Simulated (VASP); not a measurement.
OSZICAR of a VASP run on CoBr2 (space group P-3m1):

### OSZICAR
```
       N       E                     dE             d eps       ncg     rms          rms(c)
DAV:   1     0.117944433009E+03    0.11794E+03   -0.72425E+03  1912   0.794E+02
DAV:   2    -0.359826476992E+01   -0.12154E+03   -0.11732E+03  2104   0.213E+02
DAV:   3    -0.132051194991E+02   -0.96069E+01   -0.95052E+01  2480   0.671E+01
DAV:   4    -0.133474006657E+02   -0.14228E+00   -0.14217E+00  2368   0.942E+00
DAV:   5    -0.133507680298E+02   -0.33674E-02   -0.33667E-02  2740   0.128E+00    0.123E+01
DAV:   6    -0.140299300368E+02   -0.67916E+00   -0.19482E+01  2167   0.686E+01    0.200E+01
DAV:   7    -0.121147575866E+02    0.19152E+01   -0.65166E+00  2234   0.625E+01    0.688E+00
DAV:   8    -0.122323962919E+02   -0.11764E+00   -0.91618E-01  2015   0.747E+00    0.356E+00
DAV:   9    -0.121579338940E+02    0.74462E-01   -0.41495E-01  2605   0.977E+00    0.166E+00
DAV:  10    -0.121671170329E+02   -0.91831E-02   -0.15926E-01  2523   0.241E+00    0.997E-01
DAV:  11    -0.121688081657E+02   -0.16911E-02   -0.27359E-02  2241   0.158E+00    0.580E-01
DAV:  12    -0.121656201811E+02    0.31880E-02   -0.25881E-02  2348   0.141E+00    0.249E-01
DAV:  13    -0.121667020868E+02   -0.10819E-02   -0.46174E-03  2580   0.494E-01    0.131E-01
DAV:  14    -0.121671560291E+02   -0.45394E-03   -0.56111E-04  2015   0.309E-01    0.457E-02
DAV:  15    -0.121671768883E+02   -0.20859E-04   -0.15487E-04  2431   0.136E-01    0.301E-02
DAV:  16    -0.121671831712E+02   -0.62829E-05   -0.28344E-05  2515   0.663E-02    0.195E-02
DAV:  17    -0.121671850598E+02   -0.18886E-05   -0.10602E-05  2263   0.344E-02    0.125E-02
DAV:  18    -0.121671854066E+02   -0.34677E-06   -0.14882E-05  1866   0.326E-02    0.741E-03
DAV:  19    -0.121671860090E+02   -0.60235E-06   -0.21981E-06  1523   0.138E-02
   1 F= -.12167186E+02 E0= -.12164124E+02  d E =-.612501E-02  mag=     2.9818
```

### Question
Which electronic solver shows in the log?

### Answer
It is blocked Davidson (ALGO = Normal, or the opening steps of other solvers). The INCAR had ALGO = Normal.

### Question
How was spin treated?

### Answer
Collinear spin (ISPIN = 2): the summary line carries one mag value, 2.98 μB in the cell.

### Question
Can the final energy be trusted as converged?

### Answer
Self-consistency was reached. It stopped with EDIFF = 1E-6, NELM = 100 (PBEsol GGA, plane waves, VASP's PBE PAW potentials (set 64)).  The run has a spin-polarised start. Other spin orders were not tried in this run.

The structure comes from a computed database's CoBr2 entry (P-3m1); how it stands against other phases isn't given here. The cell was not relaxed at this level: the database's lattice vectors were scaled by 0.98 before the run, which makes the volume 5.9 % smaller than the entry's.
